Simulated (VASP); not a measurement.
These are PBEsol GGA, VASP's PBE PAW potentials (set 64) (plane waves; VASP 6.6.1) values and carry that method's errors.

Input for VASP

**POSCAR**
```
HgSe
1
    0.0000000000     3.0726252821     3.0726252821
    3.0726252821     0.0000000000     3.0726252821
    3.0726252821     3.0726252821     0.0000000000
Hg Se
1 1
Direct
  0.0000000000   0.0000000000   0.0000000000
  0.2500000000   0.2500000000   0.2500000000
```

**KPOINTS**
```
K-points
0
Gamma
  10 10 10
0 0 0
```

INCAR:
```
ALGO = Normal
EDIFF = 1E-7
ENCUT = 520
GGA = PS
ISIF = 2
ISMEAR = 1
LASPH = .TRUE.
LCHARG = .FALSE.
LMAXMIX = 6
LREAL = .FALSE.
LWAVE = .FALSE.
NELM = 100
PREC = Accurate
SIGMA = 0.1
SYSTEM = HgSe
```

POTCAR, in this order: Hg Se (PBE.64 set). Program: vasp_std.

The resulting files:

### OSZICAR
```
       N       E                     dE             d eps       ncg     rms          rms(c)
DAV:   1     0.114651175594E+03    0.11465E+03   -0.86135E+03  1222   0.123E+03
DAV:   2    -0.243371916699E-01   -0.11468E+03   -0.10885E+03  1327   0.280E+02
DAV:   3    -0.509247625827E+01   -0.50681E+01   -0.50448E+01  1512   0.605E+01
DAV:   4    -0.512143074011E+01   -0.28954E-01   -0.28924E-01  1307   0.465E+00
DAV:   5    -0.512158703595E+01   -0.15630E-03   -0.15629E-03  1447   0.326E-01    0.768E+00
DAV:   6    -0.482486838644E+01    0.29672E+00   -0.63807E-01  1642   0.126E+01    0.597E+00
DAV:   7    -0.481303756334E+01    0.11831E-01   -0.12989E-01  1302   0.302E+00    0.271E+00
DAV:   8    -0.481069441072E+01    0.23432E-02   -0.17039E-02  1282   0.191E+00    0.213E-01
DAV:   9    -0.481038520005E+01    0.30921E-03   -0.21884E-03  1422   0.756E-01    0.684E-02
DAV:  10    -0.481037629294E+01    0.89071E-05   -0.16144E-04  1312   0.165E-01    0.302E-02
DAV:  11    -0.481038307703E+01   -0.67841E-05   -0.45443E-05  1302   0.875E-02    0.209E-02
DAV:  12    -0.481038156277E+01    0.15143E-05   -0.79261E-06  1317   0.412E-02    0.631E-03
DAV:  13    -0.481038159710E+01   -0.34333E-07   -0.71160E-07  1287   0.622E-03
   1 F= -.48103816E+01 E0= -.48104499E+01  d E =0.204989E-03
```

**OUTCAR**
```
------------------------ aborting loop because EDIFF is reached ----------------------------------------
  FORCE on cell =-STRESS in cart. coord.  units (eV):
  Direction    XX          YY          ZZ          XY          YZ          ZX
  --------------------------------------------------------------------------------------
  Total       -0.0081608     -0.0081608     -0.0081608      0.0000000      0.0000000     -0.0000000
  in kB       -0.2253642     -0.2253642     -0.2253642      0.0000000      0.0000000     -0.0000000
  external PRESSURE =      -0.2253642 kB  Pullay stress =       0.0000000 kB
  volume of cell :       58.02
      direct lattice vectors                 reciprocal lattice vectors
     0.000000000  3.072625282  3.072625282    -0.162727295  0.162727295  0.162727295
     3.072625282  0.000000000  3.072625282     0.162727295 -0.162727295  0.162727295
     3.072625282  3.072625282  0.000000000     0.162727295  0.162727295 -0.162727295
  FREE ENERGIE OF THE ION-ELECTRON SYSTEM (eV)
  ---------------------------------------------------
  free  energy   TOTEN  =        -4.8103815971 eV

  energy  without entropy=       -4.8105865860  energy(sigma->0) =       -4.81044993
```
(Selected blocks of OUTCAR.)

The compound is HgSe in the zinc blende structure. It was relaxed first.
